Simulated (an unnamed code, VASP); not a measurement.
# Cross-check of SiGeP2 (chalcopyrite type (invented)) between VASP and the unnamed code, part 2 of 2

Aim: how closely do two programs agree when they are given the same cell, functional and k mesh? The cell is generated by rule, not measured, and may not be a known phase. The cell is taken from a series of runs on this material, whose earlier steps may have relaxed, scaled, displaced or heated it; both programs get it as it stands.

VASP 6.6.1 and the unnamed code.

So far: The structure; the unnamed code: relaxation of cell and atoms, PBE; VASP: relaxation of cell and atoms, PBE.

### 3. VASP: relaxation of cell and atoms, PBE (continued)

Level of this step: PBE; plane waves and PAW (Ge_d, Si, P); invented cell (VASP).

Numbers of over 12 decimals in the logs are rounded to 6 here.

From OUTCAR (step 3):

```text
ion  position               nearest neighbor table
   1  0.000  0.000  0.000-   7 2.56   5 2.56   6 2.56   8 2.56
   2  0.750  0.250  0.500-   6 2.56   7 2.56   8 2.56   5 2.56
   3  0.500  0.500  0.000-   5 2.27   6 2.27   7 2.27   8 2.27
   4  0.250  0.750  0.500-   5 2.27   6 2.27   7 2.27   8 2.27
   5  0.375  0.838  0.963-   3 2.27   4 2.27   2 2.56   1 2.56
   6  0.875  0.412  0.037-   3 2.27   4 2.27   1 2.56   2 2.56
   7  0.162  0.125  0.537-   3 2.27   4 2.27   2 2.56   1 2.56
   8  0.588  0.625  0.463-   3 2.27   4 2.27   1 2.56   2 2.56

  LATTYP: Found a body centered tetragonal cell.
 ALAT       =     6.0936120000
 C/A-ratio  =     1.4206582237

 Subroutine GETGRP returns: Found  8 space group operations
 (whereof  4 operations were pure point group operations)

The static configuration has the point symmetry S_4 .
 The point group associated with its full space group is D_2d.

 Found     59 irreducible k-points:

   k-points           NKPTS =     59   k-points in BZ     NKDIM =     59   number of bands    NBANDS=     36

   dimension x,y,z NGX =    48 NGY =   48 NGZ =   48
   dimension x,y,z NGXF=    96 NGYF=   96 NGZF=   96

   ENCUT  =  500.0 eV  36.75 Ry    6.06 a.u.  11.14 11.14 11.14*2*pi/ulx,y,z

   NELECT =      56.0000    total number of electrons

 k-points in reciprocal lattice and weights: Automatic mesh
   0.00000000  0.00000000  0.00000000       0.002
   0.12500000  0.00000000  0.00000000       0.016
   0.25000000  0.00000000  0.00000000       0.016
   0.37500000  0.00000000 -0.00000000       0.016
   0.50000000  0.00000000  0.00000000       0.008
   0.12500000  0.12500000  0.00000000       0.016
   0.25000000  0.12500000  0.00000000       0.031
   0.37500000  0.12500000 -0.00000000       0.031
   0.50000000  0.12500000  0.00000000       0.031
[...]
-0.37500000 -0.37500000  0.37500000       0.004
   0.50000000  0.50000000  0.50000000       0.002

 average (electrostatic) potential at core
       1 -73.5643       2 -73.5643       3 -84.2288       4 -84.2288       5 -82.9473
       6 -82.9473       7 -82.9473       8 -82.9473

 E-fermi :   6.1520

 k-point     1 :       0.0000    0.0000    0.0000
  band No.  band energies     occupation
    ...
     25       3.8304      2.00000
     26       4.2606      2.00000
     27       4.7180      2.00000
     28       5.0958      2.00000
     29       5.3170      2.00000
     30       7.6412      0.00000
     31       8.7355      0.00000
     32       8.7355      0.00000
     33      10.2426      0.00000
     34      10.4865      0.00000
    ...

 k-point     2 :       0.1250    0.0000    0.0000
  band No.  band energies     occupation
    ...
     25       3.7326      2.00000
     26       4.3091      2.00000
     27       4.8930      2.00000
     28       5.4508      2.00000
     29       5.6267      2.00000
     30       7.5580      0.00000
     31       8.6426      0.00000
     32       8.9691      0.00000
     33       9.6440      0.00000
     34      10.0102      0.00000
    ...

 k-point     3 :       0.2500    0.0000    0.0000
  band No.  band energies     occupation
    ...
     24       2.7843      2.00000
     25       3.4543      2.00000
     26       4.6482      2.00000
     27       4.7058      2.00000
     28       6.1327      1.21537
     29       6.2267      0.29076
     30       7.4372      0.00000
     31       8.3030      0.00000
     32       8.5384      0.00000
     33       8.9773      0.00000
    ...

  Total        0.0333433      0.0333433      0.0213475      0.0000000     -0.0000000      0.0000000
  in kB        0.3314115      0.3314115      0.2121806      0.0000000     -0.0000000      0.0000000
  external PRESSURE =       0.2916679 kB  Pullay stress =       0.0000000 kB

  energy-cutoff  :      500.00
  volume of cell :      161.20
      direct lattice vectors                 reciprocal lattice vectors
    -3.054125192  3.054125192  4.320345748     0.000000000  0.163713001  0.115731478
     3.054125192 -3.054125192  4.320345748     0.163713001  0.000000000  0.115731478
     3.054125192  3.054125192 -4.320345748     0.163713001  0.163713001  0.000000000

 POSITION                                       TOTAL-FORCE (eV/Angst)
 -----------------------------------------------------------------------------------
      3.05413     -3.05413      4.32035         0.000000      0.000000     -0.000000
      0.00000      3.05413      2.16017         0.000000     -0.000000     -0.000000
      0.00000      0.00000      4.32035         0.000000     -0.000000      0.000000
      3.05413      0.00000      2.16017         0.000000      0.000000      0.000000
      4.33975      1.52706      1.08009         0.002137     -0.000000     -0.000000
     -1.28563      1.52706      5.40043        -0.002137      0.000000      0.000000
      1.52706      1.76850     -1.08009         0.000000     -0.002137      0.000000
      1.52706      1.28563      3.24026         0.000000      0.002137     -0.000000
 -----------------------------------------------------------------------------------
    total drift:                                0.000001      0.000001     -0.000000

  FREE ENERGIE OF THE ION-ELECTRON SYSTEM (eV)
  ---------------------------------------------------
  free  energy   TOTEN  =       -40.5622453570 eV

  energy  without entropy=      -40.5483113974  energy(sigma->0) =      -40.55527838

 reached required accuracy - stopping structural energy minimisation

 total charge
# of ion       s       p       d       tot
------------------------------------------
    1        1.295   0.859  10.026  12.180
    2        1.295   0.859  10.026  12.180
    3        0.747   0.856   0.000   1.603
    4        0.747   0.856   0.000   1.603
    5        1.050   1.446   0.000   2.497
    6        1.050   1.446   0.000   2.497
    7        1.050   1.446   0.000   2.497
    8        1.050   1.446   0.000   2.497
--------------------------------------------------
tot          8.285   9.217  20.051  37.554

[... 3 further parts left out ...]
```

CONTCAR:

```
SiGeP2
   1.00000000000000
    -3.0541251921243506    3.0541251921243506    4.3203457480347218
     3.0541251921243506   -3.0541251921243506    4.3203457480347218
     3.0541251921243506    3.0541251921243506   -4.3203457480347218
  Ge              Si              P
     2     2     4
Direct
     0.0000000000000000    1.0000000000000000    0.0000000000000000
     0.7500000000000000    0.2500000000000000    0.5000000000000000
     0.5000000000000000    0.5000000000000000    0.0000000000000000
     0.2500000000000000    0.7500000000000000    0.5000000000000000
     0.3750000000000000    0.8354737175157809    0.9604737175157809
     0.8750000000000000    0.4145262824842191    0.0395262824842191
     0.1645262824842191    0.1250000000000000    0.5395262824842191
     0.5854737175157809    0.6250000000000000    0.4604737175157809
```

### 4. Differences

Known differences besides the potentials themselves: the cutoff is 420 eV in the unnamed code and 500 eV in VASP; the unnamed code adds a Pulay correction to the stress that steers its cell, VASP none. Total energies have different zeros and are not compared.

The two programs side by side:

| quantity | unnamed code | VASP | difference |
| --- | --- | --- | --- |
| volume (Å³) | 161.37 | 161.20 | +0.11 % |
| edge a after relaxation, in the typed setting (Å) | 6.111 | 6.109 | +0.04 % |

### 5. Results

- difference in volume (relaxation of cell and atoms, PBE): 0.11 %

**Reading.** The difference in volume is 0.11 % (relaxation of cell and atoms, PBE), within the 1.2 % picked in this series as the mark of a large difference, as far as the stopping tolerances let one tell. How closely two codes agree says nothing of how well the functional describes the real material.

Measured cost of the runs behind these results (cell relaxation, PBE, SiGeP2, 8 atoms, k-mesh 8×8×8), on shared hosts:

| program | cutoff | hardware | wall time |
| --- | --- | --- | --- |
| VASP | 500 eV | 2 MPI ranks of Intel Xeon Platinum 8259CL at 2.50GHz (Skylake/Cascade Lake) | not given |
| unnamed code | 420 eV | 4 threads of Intel Xeon 6975P-C (Granite Rapids) | 16 s |

[Lines on the potential files, build, host, timing and source positions are cut from VASP's logs without a mark.]

[Logs are printed without paths, hosts, clocks, repeated set-up lines and the standing remarks that a program may print on its own settings, such as how far it seeks lower states.]

[Hosts, paths, dates, database ids (printed as entryN), source tags and the programs' standing remarks are cut or masked in the printed files.]

[VASP runs that did not converge can be left out without a line of their own.]
